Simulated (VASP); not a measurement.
All values below come from PBE GGA, VASP's PBE PAW potentials (set 64) (plane waves; VASP 6.6.1).

VASP ran on this input.

POSCAR:
```
B in layer 6 of a Ge(100) film
1
    8.1458700000     0.0000000000     0.0000000000
    0.0000000000     8.1458700000     0.0000000000
    0.0000000000     0.0000000000    31.3220000000
Ge B H
43 1 16
Direct
  0.0003636316   0.9999967261   0.2705054870
  0.2499739545   0.9999741457   0.3158300766
  0.2499626734   0.2506608510   0.3620361422
  0.0028033856   0.2433393122   0.4093078635
  0.0289381172   0.0001483658   0.4596258827
  0.2502162128   0.2227214194   0.5407021951
  0.0065671096   0.2473416530   0.5907564539
  0.9996298910   0.9999870011   0.6380143501
  0.2499996447   0.9999825642   0.6842161927
  0.2499961438   0.2495278444   0.7294978986
  0.0008565007   0.5000366574   0.2703644263
  0.2500261836   0.5000000546   0.3155617744
  0.2500011595   0.7493742683   0.3620696306
  0.0028777135   0.7568992170   0.4093576436
  0.0020901600   0.4999525307   0.4536534279
  0.2501008166   0.5003914839   0.5014357200
  0.2501774560   0.7779688796   0.5406046308
  0.0066168288   0.7527209687   0.5907298670
  0.0030349086   0.4999989503   0.6372590986
  0.2499489123   0.4999810975   0.6846623785
  0.2499946023   0.7504505765   0.7294960272
  0.4995807170   0.0000005966   0.2705048514
  0.7499700188   0.0000037549   0.3153962905
  0.7499450058   0.2466158734   0.3627533370
  0.4972397733   0.2434779478   0.4092905593
  0.4726648230   0.0002385239   0.4595271653
  0.7506878143   0.0001306911   0.4985266094
  0.7500654979   0.2472254839   0.5464092342
  0.4937160001   0.2473315125   0.5908140724
  0.5004617323   0.9999910156   0.6380197679
  0.7499866051   0.9999413312   0.6843818692
  0.7500309941   0.2490702078   0.7295902428
  0.4991919956   0.5000334882   0.2704035624
  0.7499850769   0.5001731662   0.3160180671
  0.7499206081   0.7535568966   0.3628207145
  0.4971832149   0.7567839166   0.4093538966
  0.4980121750   0.5000003575   0.4536697049
  0.7500817822   0.5000235822   0.5001127864
  0.7500702035   0.7527143468   0.5463943083
  0.4936292851   0.7527134765   0.5907861838
  0.4969633315   0.4999846610   0.6373082190
  0.7500544314   0.5000060652   0.6839597390
  0.7500196301   0.7508121832   0.7296020851
  0.2502909068   0.0001548864   0.5000810636
  0.9999317242   0.1503804440   0.2398844512
  0.9999230175   0.8496292616   0.2398859809
  0.4000839650   0.2500481868   0.7601271741
  0.0999039603   0.2500649971   0.7601255098
  0.9995621464   0.6507294829   0.2398458852
  0.9995371791   0.3492797684   0.2398515403
  0.4000739313   0.7499573306   0.7601264026
  0.0999054900   0.7499402927   0.7601248594
  0.5000562039   0.1503800505   0.2398828202
  0.5000644973   0.8496282552   0.2398844606
  0.9001775787   0.2503914469   0.7601074989
  0.5998186752   0.2504227403   0.7601007608
  0.5004013869   0.6507620506   0.2398339087
  0.5004265381   0.3492489791   0.2398398539
  0.9002004686   0.7495922059   0.7601152831
  0.5996886086   0.7495609747   0.7601291130
```

### INCAR
```
# general
SYSTEM  = B in layer 6 of a Ge(100) film
PREC    = Normal
ENCUT   = 450   # plane-wave cut-off (eV)
LREAL   = Auto   # projection in real space or not
LASPH   = T
SYMPREC = 1E-4

# electronic loop
EDIFF   = 1E-6
NELM    = 100   # most electronic steps
NELMIN  = 4
ALGO    = Normal
LMAXMIX = 4

# smearing
ISMEAR  = 0   # Gaussian
SIGMA   = 0.05   # width (eV)

# functional
GGA     = PE   # PBE

# spin
ISPIN   = 2
MAGMOM  = 60*0.0167
NUPDOWN = 1

# output
LWAVE   = F
LCHARG  = F
LORBIT  = 11
LVHAR   = T

# other
LDIPOL  = T
IDIPOL  = 3
DIPOL   = 0.5 0.5 0.5
```

### KPOINTS
```
Automatic mesh
0
G
 3 3 1
0 0 0
```

POTCAR, in this order: Ge B H (PBE.64 set). Program: vasp_std. Read from the step before: WAVECAR.

The resulting files:

File OSZICAR:
```
       N       E                     dE             d eps       ncg     rms          rms(c)
DAV:   1    -0.247297519323E+03   -0.24730E+03   -0.72531E-04  3584   0.997E-02    0.215E-02
DAV:   2    -0.247297700444E+03   -0.18112E-03   -0.39164E-03  3880   0.236E-01    0.373E-02
DAV:   3    -0.247297363593E+03    0.33685E-03   -0.13275E-03  3688   0.140E-01    0.260E-03
DAV:   4    -0.247297364753E+03   -0.11605E-05   -0.21803E-05  3153   0.819E-03    0.207E-03
DAV:   5    -0.247297364424E+03    0.32924E-06   -0.19946E-06  2336   0.305E-03
   1 F= -.24729736E+03 E0= -.24729183E+03  d E =-.110636E-01  mag=     1.0000
```

OUTCAR:
```
------------------------ aborting loop because EDIFF is reached ----------------------------------------
  FORCE on cell =-STRESS in cart. coord.  units (eV):
  Direction    XX          YY          ZZ          XY          YZ          ZX
  --------------------------------------------------------------------------------------
  Total       -0.0015583     -0.5105920    -10.1616775      0.0086205      0.0211631      0.0413304
  in kB       -0.0012013     -0.3936046     -7.8334226      0.0066454      0.0163142      0.0318607
  external PRESSURE =      -2.7427428 kB  Pullay stress =       0.0000000 kB
  volume of cell :     2078.38
      direct lattice vectors                 reciprocal lattice vectors
     8.145870000  0.000000000  0.000000000     0.122761596  0.000000000  0.000000000
     0.000000000  8.145870000  0.000000000     0.000000000  0.122761596  0.000000000
     0.000000000  0.000000000 31.322000000     0.000000000  0.000000000  0.031926441
 POSITION                                       TOTAL-FORCE (eV/Angst)
 -----------------------------------------------------------------------------------
      0.00296      8.14584      8.47277         0.018810      0.001428     -0.067047
      2.03626      8.14566      9.89243         0.001440      0.006427      0.015138
      2.03616      2.04185     11.33970        -0.000610     -0.020522      0.022672
      0.02284      1.98221     12.82034         0.007804      0.026280      0.022538
      0.23573      0.00121     14.39640         0.025215      0.007705      0.029323
      2.03823      1.81426     16.93587        -0.008167     -0.090520     -0.078834
      0.05349      2.01481     18.50367        -0.029133      0.002682     -0.002943
      8.14286      8.14576     19.98389         0.007592     -0.000367     -0.032035
      2.03646      8.14573     21.43102         0.000785      0.000093     -0.007260
      2.03644      2.03262     22.84933        -0.000783     -0.010357      0.020512
      0.00698      4.07323      8.46835        -0.073138     -0.003909     -0.015123
      2.03668      4.07294      9.88403        -0.003639      0.003884      0.049718
      2.03648      6.10431     11.34074        -0.000316      0.024499      0.016338
      0.02344      6.16560     12.82190         0.005649     -0.039702      0.024631
      0.01703      4.07255     14.20933        -0.020702      0.007440      0.013627
      2.03729      4.07612     15.70597         0.000869     -0.005970     -0.045464
      2.03791      6.33723     16.93282         0.003896      0.059353     -0.064398
      0.05390      6.13157     18.50284        -0.028288     -0.002043      0.002439
      0.02472      4.07293     19.96023         0.014756      0.003130     -0.046516
      2.03605      4.07278     21.44500        -0.002989     -0.000248     -0.038300
      2.03642      6.11307     22.84927        -0.001646      0.009087      0.019625
      4.06952      0.00000      8.47275        -0.022390      0.001223     -0.068170
      6.10916      0.00003      9.87884        -0.002453      0.000324      0.023779
      6.10895      2.00890     11.36216         0.012218      0.029338      0.064324
      4.05045      1.98334     12.81980        -0.002528      0.023667      0.014496
      3.85027      0.00194     14.39331        -0.023352      0.009419      0.065757
      6.11501      0.00106     15.61485         0.014541     -0.001615      0.059147
      6.10994      2.01387     17.11463        -0.003738      0.007010     -0.003351
      4.02175      2.01473     18.50548         0.020915      0.003446     -0.015486
      4.07670      8.14580     19.98406        -0.016448     -0.001118     -0.026386
      6.10929      8.14539     21.43621         0.003142     -0.002920     -0.039406
      6.10965      2.02889     22.85223        -0.002566      0.068701     -0.069103
      4.06635      4.07321      8.46958         0.069271      0.000140     -0.046728
      6.10928      4.07435      9.89832         0.008402     -0.008810      0.197133
      6.10876      6.13838     11.36427         0.005702     -0.049287      0.039313
      4.04999      6.16466     12.82178        -0.005274     -0.031531      0.017550
      4.05674      4.07294     14.20984         0.014811      0.006643      0.012951
      6.11007      4.07313     15.66453         0.002388     -0.002560      0.019892
      6.10997      6.13151     17.11416        -0.001791      0.020546     -0.008982
      4.02104      6.13151     18.50460         0.018837     -0.002970     -0.019214
      4.04820      4.07281     19.96177        -0.026621      0.003409     -0.058584
      6.10985      4.07298     21.42299        -0.001196     -0.002008     -0.173976
      6.10956      6.11602     22.85260        -0.013562     -0.068961     -0.054786
      2.03884      0.00126     15.66354         0.027197      0.014240      0.026164
      8.14531      1.22498      7.51366         0.000735     -0.032809      0.048315
      8.14524      6.92097      7.51371         0.000568      0.031963      0.047193
      3.25903      2.03686     23.80870        -0.013954     -0.002075     -0.031369
      0.81380      2.03700     23.80865         0.012670     -0.002581     -0.031336
      8.14230      5.30076      7.51245        -0.006218     -0.033814      0.056991
      8.14210      2.84519      7.51263        -0.007067      0.037288      0.060337
      3.25895      6.10905     23.80868        -0.013243      0.002247     -0.030906
      0.81382      6.10892     23.80863         0.012295      0.002691     -0.031470
      4.07339      1.22498      7.51361        -0.002781     -0.032076      0.048080
      4.07346      6.92096      7.51366        -0.002658      0.031821      0.047490
      7.33273      2.03966     23.80809         0.009511      0.006656     -0.025784
      4.88604      2.03991     23.80788        -0.007949      0.006979     -0.028459
      4.07620      5.30102      7.51208         0.005695     -0.046314      0.068858
      4.07641      2.84494      7.51226         0.006594      0.049070      0.071494
      7.33292      6.10608     23.80833         0.007388     -0.006775     -0.026526
      4.88499      6.10583     23.80876         0.005504     -0.006970     -0.037883
 -----------------------------------------------------------------------------------
    total drift:                                0.048343     -0.009857     -0.177664
  FREE ENERGIE OF THE ION-ELECTRON SYSTEM (eV)
  ---------------------------------------------------
  free  energy   TOTEN  =      -247.2973644242 eV

  energy  without entropy=     -247.2863008233  energy(sigma->0) =     -247.29183262

 total charge

# of ion       s       p       d       tot
------------------------------------------
    1        1.102   1.360   0.080   2.542
    2        1.123   1.229   0.052   2.404
    3        1.131   1.205   0.054   2.390
    4        1.137   1.184   0.051   2.371
    5        1.133   1.152   0.055   2.341
    6        1.133   1.151   0.055   2.339
    7        1.136   1.185   0.051   2.372
    8        1.131   1.205   0.054   2.390
    9        1.123   1.230   0.053   2.406
   10        1.102   1.362   0.080   2.544
   11        1.103   1.356   0.080   2.538
   12        1.123   1.232   0.053   2.408
   13        1.131   1.205   0.054   2.390
   14        1.137   1.183   0.051   2.371
   15        1.138   1.188   0.052   2.377
   16        1.141   1.159   0.048   2.348
   17        1.133   1.152   0.055   2.340
   18        1.136   1.184   0.051   2.372
   19        1.132   1.184   0.051   2.367
   20        1.122   1.233   0.053   2.409
   21        1.102   1.362   0.080   2.544
   22        1.103   1.360   0.080   2.542
   23        1.123   1.234   0.053   2.410
   24        1.132   1.183   0.051   2.366
...
```
(Selected blocks of OUTCAR.)

### OUTCAR
```
 val. band max:       -0.5534544212   @ k =   0.0000   0.0000   0.0000

 cond. band min:      -0.9588249253   @ k =   0.0000   0.3333   0.0000


 Fermi energy:        -0.3773001760

 spin component 1

 k-point     1 :       0.0000    0.0000    0.0000
  band No.  band energies     occupation
      1     -12.4584      1.00000
      2     -12.2494      1.00000
      3     -11.7775      1.00000
      4     -11.1695      1.00000
      5     -10.9471      1.00000
      6     -10.9437      1.00000
      7     -10.7889      1.00000
      8     -10.7761      1.00000
      9     -10.7738      1.00000
     10     -10.7720      1.00000
     11     -10.6621      1.00000
     12     -10.6609      1.00000
     13     -10.5625      1.00000
     14     -10.5473      1.00000
     15     -10.3402      1.00000
     16     -10.1610      1.00000
     17     -10.1564      1.00000
     18      -9.4452      1.00000
     19      -9.3376      1.00000
     20      -9.3284      1.00000
     21      -8.9504      1.00000
     22      -8.9466      1.00000
     23      -8.9294      1.00000
     24      -8.9260      1.00000
     25      -8.8962      1.00000
     26      -8.8487      1.00000
     27      -8.8228      1.00000
     28      -8.8217      1.00000
     29      -8.6372      1.00000
     30      -8.3332      1.00000
     31      -7.5974      1.00000
     32      -7.5120      1.00000
     33      -7.4883      1.00000
     34      -7.4867      1.00000
     35      -7.3633      1.00000
     36      -7.2512      1.00000
     37      -7.1923      1.00000
     38      -7.0403      1.00000
     39      -7.0387      1.00000
     40      -6.8800      1.00000
     41      -6.5561      1.00000
     42      -6.0691      1.00000
     43      -6.0598      1.00000
     44      -5.9222      1.00000
     45      -5.9120      1.00000
     46      -5.7645      1.00000
     47      -4.7583      1.00000
     48      -4.7568      1.00000
     49      -4.4982      1.00000
...
```

This is a single-point run at fixed positions: the electronic loop converged, and forces of up to 0.20 eV/Å remain on the atoms. The total moment of 1 μB is imposed by NUPDOWN, not found by the run.  The cell includes vacuum, so the printed pressure is not that of bulk Ge.

The cell is a thin slab with vacuum, built from Ge (diamond).
